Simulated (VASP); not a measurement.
```
CELL_PARAMETERS angstrom
      3.49350     0.00000     0.00000
     -1.74675     3.02546     0.00000
      0.00000     0.00000    26.02490
ATOMIC_POSITIONS crystal
  Te 0.33333 0.66667 0.43645
  Te 0.33333 0.66667 0.30096
  Te 0.66667 0.33333 0.69904
  Te 0.66667 0.33333 0.56355
  Mo 0.66667 0.33333 0.36871
  Mo 0.33333 0.66667 0.63129
```

These are PBE GGA with D3 dispersion (Becke-Johnson damping), VASP's PBE PAW potentials (set 64) (plane waves; VASP 6.6.1) values and carry that method's errors. Run with PREC = Normal, EDIFF = 1E-5, 400 eV cut-off, 12×12×1 Γ-centred mesh, Gaussian smearing of 0.050 eV, potentials Te Mo_sv.

Task: The ions and cell shape at fixed volume are relaxed. Which structure does the run end with?

Result: 
```
CELL_PARAMETERS angstrom
      3.49697     0.00000     0.00000
     -1.74849     3.02847     0.00000
      0.00000     0.00000    25.97322
ATOMIC_POSITIONS crystal
  Te 0.33333 0.66667 0.43883
  Te 0.33333 0.66667 0.29879
  Te 0.66667 0.33333 0.70121
  Te 0.66667 0.33333 0.56117
  Mo 0.66667 0.33333 0.36879
  Mo 0.33333 0.66667 0.63121
```

Task: How much energy does the relaxation gain?

Result: The energy (σ→0) changes by -16.3 meV/atom, in 9 ionic steps.

The cell is a sheet with vacuum, built from MoTe2 (2H layered).
